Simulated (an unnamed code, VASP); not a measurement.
# HfGe in two plane-wave programs, part 2 of 3

One calculation is typed for both programs; each brings its own data sets. How far apart do they land? The cell is generated by rule, not measured, and may not be a known phase. The cell is taken from a series of runs on this material, whose earlier steps may have relaxed, scaled, displaced or heated it; both programs get it as it stands.

VASP 6.6.1 and the unnamed code.

So far: Set-up; the unnamed code: zone-centre phonons, PBEsol.

**3. VASP: zone-centre phonons, PBEsol**

Level of this step: PBEsol; plane waves and PAW (Hf_pv, Ge_d); invented cell (VASP).

The same cell, functional, mesh and smearing now go to VASP, with its own data sets.

Lines of VASP's logs that name or quote its potential files are left out.

The input, INCAR:

```
SYSTEM = HfGe
PREC = Accurate
ENCUT = 500
EDIFF = 1E-08
NELM = 120
ISMEAR = 1
SIGMA = 0.15
LREAL = .FALSE.
ALGO = Normal
GGA = PS
NBANDS = 30
LASPH = .TRUE.
LORBIT = 11
LWAVE = .FALSE.
LCHARG = .FALSE.
ISIF = 2
IBRION = 8
GGA_COMPAT = .FALSE.
KPAR = 2
```

The input, POSCAR:

```
HfGe
1.0
    3.7613655329      0.0000000000      0.0000000000
   -1.8806827664      3.2574381044      0.0000000000
    0.0000000000      0.0000000000      6.6094271858
Hf Ge
2 2
Direct
    0.0000000000      0.0000000000      0.0000000000
    0.0000000000      0.0000000000      0.5000000000
    0.3333333333      0.6666666667      0.2500000000
    0.6666666667      0.3333333333      0.7500000000
```

The input, KPOINTS:

```
Automatic mesh
0
Gamma
12 12 6
0 0 0
```

Potentials, in the order of the species: Hf_pv and Ge_d (PBE family, release 64).

Launch:

```
> mpirun -np 2 vasp_std
```

Log:

```text
[banner, memory and clock lines left out]
running    2 mpi-ranks, on    1 nodes
 distrk:  each k-point on    1 cores,    2 groups
 distr:  one band on    1 cores,    1 groups

 POSCAR found type information on POSCAR HfGe
 POSCAR found :  2 types and       4 ions
|                                                                             |
|               ----> ADVICE to this user running VASP <----                  |
|                                                                             |
|     You enforced a specific xc type in the INCAR file but a different       |
|     [... a line on the potential file left out ...]
|     I HOPE YOU KNOW WHAT YOU ARE DOING!                                     |
|                                                                             |

 LDA part: xc-table for (Slater+PW92), standard interpolation
 POSCAR, INCAR and KPOINTS ok, starting setup
 FFT: planning ... GRIDC
 FFT: planning ... GRID_SOFT
 FFT: planning ... GRID
 WAVECAR not read
 entering main loop
       N       E                     dE             d eps       ncg     rms          rms(c)
DAV:   1     0.407465939917E+03    0.40747E+03   -0.23721E+04  5452   0.343E+03
DAV:   2     0.285752864177E+02   -0.37889E+03   -0.36592E+03  4600   0.761E+02
DAV:   3    -0.319000612696E+02   -0.60475E+02   -0.58306E+02  5426   0.178E+02
DAV:   4    -0.348852264164E+02   -0.29852E+01   -0.29584E+01  5570   0.412E+01
DAV:   5    -0.349769593717E+02   -0.91733E-01   -0.91638E-01  5544   0.793E+00    0.663E+01
DAV:   6    -0.331986193369E+02    0.17783E+01   -0.39994E+00  6544   0.103E+01    0.408E+01
DAV:   7    -0.330699717835E+02    0.12865E+00   -0.23601E+00  5322   0.931E+00    0.538E+00
DAV:   8    -0.329889278594E+02    0.81044E-01   -0.48509E-01  5822   0.351E+00    0.118E+00
DAV:   9    -0.329883939231E+02    0.53394E-03   -0.26085E-02  5846   0.174E+00    0.184E-01
DAV:  10    -0.329883631102E+02    0.30813E-04   -0.12408E-03  5838   0.350E-01    0.175E-01
DAV:  11    -0.329883459251E+02    0.17185E-04   -0.25295E-04  6114   0.160E-01    0.814E-02
DAV:  12    -0.329883408202E+02    0.51050E-05   -0.18848E-05  5702   0.306E-02    0.120E-02
DAV:  13    -0.329883407916E+02    0.28565E-07   -0.39670E-06  6220   0.128E-02    0.114E-02
DAV:  14    -0.329883407890E+02    0.26121E-08   -0.43668E-07  5338   0.416E-03    0.115E-03
DAV:  15    -0.329883407927E+02   -0.37471E-08   -0.19127E-08  4204   0.868E-04
   1 F= -.32988341E+02 E0= -.32989244E+02  d E =0.271086E-02
 Linear response reoptimize wavefunctions to high precision
DAV:   1    -0.329883407944E+02   -0.17017E-08   -0.28357E-09  3408   0.431E-04
DAV:   2    -0.329883407945E+02   -0.83674E-10   -0.81167E-10  3156   0.265E-04
 Linear response DOF=           4
 Linear response progress:
  Degree of freedom:   1/  4
       N       E                     dE             d eps       ncg     rms          rms(c)
RMM:   1    -0.216130292811E+00   -0.21613E+00    0.46555E+00 22213   0.832E+00
RMM:   2    -0.223020689578E+00   -0.68904E-02   -0.71537E-02 24341   0.134E+00    0.516E-01
RMM:   3    -0.222931049203E+00    0.89640E-04   -0.78493E-03 29062   0.355E-01    0.141E-01
RMM:   4    -0.222785391407E+00    0.14566E-03   -0.12225E-03 30414   0.119E-01    0.141E-01
RMM:   5    -0.222608937903E+00    0.17645E-03   -0.28433E-04 30556   0.509E-02    0.702E-02
RMM:   6    -0.222528837987E+00    0.80100E-04   -0.77902E-05 30053   0.258E-02    0.105E-02
RMM:   7    -0.222535679041E+00   -0.68411E-05   -0.44101E-05 28916   0.113E-02    0.735E-03
RMM:   8    -0.222540895411E+00   -0.52164E-05   -0.22891E-05 30524   0.627E-03    0.895E-03
RMM:   9    -0.222553745544E+00   -0.12850E-04   -0.22668E-05 30244   0.446E-03    0.107E-03
RMM:  10    -0.222554237873E+00   -0.49233E-06   -0.13170E-05 30589   0.280E-03    0.311E-03
RMM:  11    -0.222555125140E+00   -0.88727E-06   -0.91893E-06 30959   0.186E-03    0.227E-03
RMM:  12    -0.222555716824E+00   -0.59168E-06   -0.63249E-06 31603   0.127E-03    0.147E-03
RMM:  13    -0.222555444123E+00    0.27270E-06   -0.42956E-06 30525   0.939E-04    0.370E-04
RMM:  14    -0.222556625015E+00   -0.11809E-05   -0.30360E-06 29650   0.807E-04    0.577E-04
RMM:  15    -0.222556603976E+00    0.21039E-07   -0.19380E-06 30042   0.591E-04    0.174E-04
RMM:  16    -0.222556662150E+00   -0.58174E-07   -0.13566E-06 29715   0.453E-04    0.136E-04
RMM:  17    -0.222556906863E+00   -0.24471E-06   -0.94345E-07 31143   0.392E-04    0.115E-04
RMM:  18    -0.222556796620E+00    0.11024E-06   -0.63171E-07 29626   0.324E-04    0.499E-05
RMM:  19    -0.222556896945E+00   -0.10033E-06   -0.47974E-07 31409   0.292E-04    0.220E-05
RMM:  20    -0.222556956636E+00   -0.59691E-07   -0.32670E-07 32197   0.266E-04    0.439E-05
RMM:  21    -0.222556962606E+00   -0.59695E-08   -0.24065E-07 29376   0.246E-04    0.790E-06
RMM:  22    -0.222556987012E+00   -0.24406E-07   -0.17522E-07 30881   0.234E-04    0.629E-06
RMM:  23    -0.222556986694E+00    0.31825E-09   -0.14688E-07 28760   0.226E-04    0.605E-06
RMM:  24    -0.222556995101E+00   -0.84070E-08   -0.98463E-08 31147   0.220E-04    0.366E-06
 first order change of Fermi-energy  -0.66253E-04
 force on displaced ion       1 direction 1 :  -6.343   0.000   0.000
 Linear response progress:
  Degree of freedom:   2/  4
       N       E                     dE             d eps       ncg     rms          rms(c)
[...]
RMM:   4    -0.245516058373E+00   -0.33757E-02    0.57073E-04 11596   0.371E-01    0.231E-01
RMM:   5    -0.244685864835E+00    0.83019E-03    0.80953E-03 11527   0.215E-01    0.994E-02
RMM:   6    -0.245182879387E+00   -0.49701E-03    0.23885E-03 11629   0.853E-02    0.191E-02
RMM:   7    -0.245396123505E+00   -0.21324E-03    0.13615E-04 11977   0.375E-02    0.575E-03
RMM:   8    -0.245419537394E+00   -0.23414E-04   -0.22370E-05 11856   0.197E-02    0.542E-03
RMM:   9    -0.245420523887E+00   -0.98649E-06   -0.14427E-05 11818   0.109E-02    0.172E-03
RMM:  10    -0.245418836665E+00    0.16872E-05   -0.11956E-05 12607   0.452E-03    0.389E-04
RMM:  11    -0.245418331317E+00    0.50535E-06   -0.59847E-06 12111   0.266E-03    0.259E-04
RMM:  12    -0.245418249972E+00    0.81345E-07   -0.74248E-06 12917   0.140E-03    0.241E-04
RMM:  13    -0.245418112615E+00    0.13736E-06   -0.41529E-06 11813   0.102E-03    0.171E-04
RMM:  14    -0.245418236991E+00   -0.12438E-06   -0.49347E-06 11957   0.710E-04    0.913E-05
RMM:  15    -0.245417904467E+00    0.33252E-06   -0.19231E-06 13070   0.516E-04    0.779E-05
RMM:  16    -0.245417852776E+00    0.51691E-07   -0.12918E-06 12183   0.414E-04    0.977E-05
RMM:  17    -0.245417859338E+00   -0.65618E-08   -0.14921E-06 12655   0.361E-04    0.294E-04
RMM:  18    -0.245417907461E+00   -0.48123E-07   -0.94849E-07 11616   0.377E-04    0.103E-04
RMM:  19    -0.245417865324E+00    0.42137E-07   -0.27865E-07 12356   0.299E-04    0.719E-05
RMM:  20    -0.245417915873E+00   -0.50549E-07   -0.35312E-07 13021   0.277E-04    0.159E-05
RMM:  21    -0.245417913186E+00    0.26877E-08   -0.10915E-07 12556   0.260E-04    0.346E-05
RMM:  22    -0.245417909946E+00    0.32399E-08   -0.49214E-08 12274   0.249E-04    0.120E-05
 first order change of Fermi-energy   0.11349E-03
 force on displaced ion       1 direction 3 :  -0.000  -0.000 -13.140
 Linear response progress:
  Degree of freedom:   3/  4
       N       E                     dE             d eps       ncg     rms          rms(c)
RMM:   1    -0.186490717835E+00   -0.18649E+00    0.99972E+00 20728   0.471E+01
RMM:   2    -0.194817898988E+00   -0.83272E-02   -0.14162E-02 31519   0.660E-01    0.280E-01
RMM:   3    -0.195051997100E+00   -0.23410E-03   -0.13394E-03 32029   0.190E-01    0.185E-01
RMM:   4    -0.195608775079E+00   -0.55678E-03   -0.31566E-04 33216   0.960E-02    0.257E-02
RMM:   5    -0.195453826123E+00    0.15495E-03   -0.57258E-05 30906   0.308E-02    0.173E-02
RMM:   6    -0.195456672391E+00   -0.28463E-05   -0.14641E-05 35813   0.132E-02    0.692E-03
RMM:   7    -0.195464358628E+00   -0.76862E-05    0.93383E-07 34107   0.412E-03    0.368E-03
RMM:   8    -0.195465891745E+00   -0.15331E-05    0.13625E-06 35988   0.156E-03    0.882E-04
RMM:   9    -0.195466998303E+00   -0.11066E-05    0.88467E-07 35870   0.705E-04    0.312E-04
RMM:  10    -0.195467733854E+00   -0.73555E-06    0.91484E-07 36839   0.328E-04    0.119E-04
RMM:  11    -0.195467811779E+00   -0.77926E-07    0.34101E-07 37067   0.172E-04    0.553E-05
RMM:  12    -0.195467936349E+00   -0.12457E-06    0.42495E-07 36883   0.122E-04    0.232E-05
RMM:  13    -0.195467973650E+00   -0.37302E-07    0.31001E-07 37645   0.988E-05    0.773E-06
RMM:  14    -0.195467980692E+00   -0.70418E-08    0.29221E-07 36406   0.890E-05    0.599E-06
RMM:  15    -0.195467974926E+00    0.57658E-08    0.29107E-07 34842   0.852E-05    0.182E-06
RMM:  16    -0.195467975687E+00   -0.76057E-09    0.27584E-07 30899   0.831E-05    0.890E-07
RMM:  17    -0.195467976045E+00   -0.35841E-09    0.23396E-07 29922   0.824E-05    0.116E-06
RMM:  18    -0.195467976264E+00   -0.21864E-09    0.22040E-07 29299   0.819E-05    0.650E-07
RMM:  19    -0.195467981055E+00   -0.47917E-08    0.18078E-07 28610   0.816E-05    0.561E-07
RMM:  20    -0.195467985839E+00   -0.47833E-08    0.14084E-07 28367   0.813E-05    0.871E-07
RMM:  21    -0.195467987790E+00   -0.19510E-08    0.12061E-07 28287   0.813E-05    0.103E-06
RMM:  22    -0.195467991142E+00   -0.33521E-08    0.76037E-08 28485   0.811E-05    0.669E-07
 first order change of Fermi-energy   0.93253E-05
 force on displaced ion       3 direction 1 :  -6.396  -0.003   0.000
 Linear response progress:
  Degree of freedom:   4/  4
       N       E                     dE             d eps       ncg     rms          rms(c)
RMM:   1    -0.200283456681E+00   -0.20028E+00    0.93888E+00  7021   0.457E+01
RMM:   2    -0.208354242570E+00   -0.80708E-02   -0.11649E-02 11000   0.689E-01    0.580E-01
RMM:   3    -0.208428003883E+00   -0.73761E-04   -0.27521E-03 11022   0.241E-01    0.228E-01
RMM:   4    -0.208397307993E+00    0.30696E-04   -0.56865E-04 10643   0.101E-01    0.166E-01
RMM:   5    -0.208520835911E+00   -0.12353E-03   -0.80281E-05 11529   0.448E-02    0.327E-02
RMM:   6    -0.208541256463E+00   -0.20421E-04   -0.51518E-05 11829   0.156E-02    0.128E-02
RMM:   7    -0.208537067086E+00    0.41894E-05   -0.16063E-05 11802   0.811E-03    0.190E-03
RMM:   8    -0.208537561609E+00   -0.49452E-06    0.38637E-06 10968   0.321E-03    0.117E-03
RMM:   9    -0.208538711274E+00   -0.11497E-05   -0.42353E-06 11986   0.133E-03    0.222E-04
RMM:  10    -0.208539063373E+00   -0.35210E-06   -0.32483E-06 11947   0.599E-04    0.121E-04
RMM:  11    -0.208538922415E+00    0.14096E-06   -0.16073E-06 12176   0.303E-04    0.559E-05
RMM:  12    -0.208539045859E+00   -0.12344E-06   -0.12585E-06 12378   0.180E-04    0.259E-05
RMM:  13    -0.208538967812E+00    0.78047E-07   -0.72844E-07 12333   0.128E-04    0.879E-06
RMM:  14    -0.208539004905E+00   -0.37093E-07   -0.83657E-07 12658   0.104E-04    0.395E-06
RMM:  15    -0.208538956694E+00    0.48211E-07   -0.35097E-07 12221   0.944E-05    0.224E-06
RMM:  16    -0.208538969454E+00   -0.12760E-07   -0.40819E-07 10904   0.897E-05    0.103E-06
RMM:  17    -0.208538962846E+00    0.66082E-08   -0.31359E-07 10991   0.876E-05    0.142E-06
RMM:  18    -0.208538956893E+00    0.59526E-08   -0.26909E-07 10435   0.865E-05    0.486E-07
RMM:  19    -0.208538947401E+00    0.94927E-08   -0.16763E-07 11178   0.859E-05    0.353E-07
RMM:  20    -0.208538948707E+00   -0.13064E-08   -0.17546E-07 10379   0.855E-05    0.471E-07
RMM:  21    -0.208538942594E+00    0.61130E-08   -0.12188E-07 10143   0.852E-05    0.364E-07
RMM:  22    -0.208538940609E+00    0.19849E-08   -0.95272E-08 10105   0.850E-05    0.424E-07
 first order change of Fermi-energy  -0.20591E-03
 force on displaced ion       3 direction 3 :  -0.000   0.000 -11.646
 Linear response finished
```

(Continued in part 3 of 3.)

[Lines on the potential files, build, host, timing and source positions are cut from VASP's logs without a mark.]

[Logs are printed without paths, hosts, clocks, repeated set-up lines and the standing remarks that a program may print on its own settings, such as how far it seeks lower states.]

[Hosts, paths, dates, database ids (printed as entryN), source tags and the programs' standing remarks are cut or masked in the printed files.]

[VASP runs that did not converge can be left out without a line of their own.]
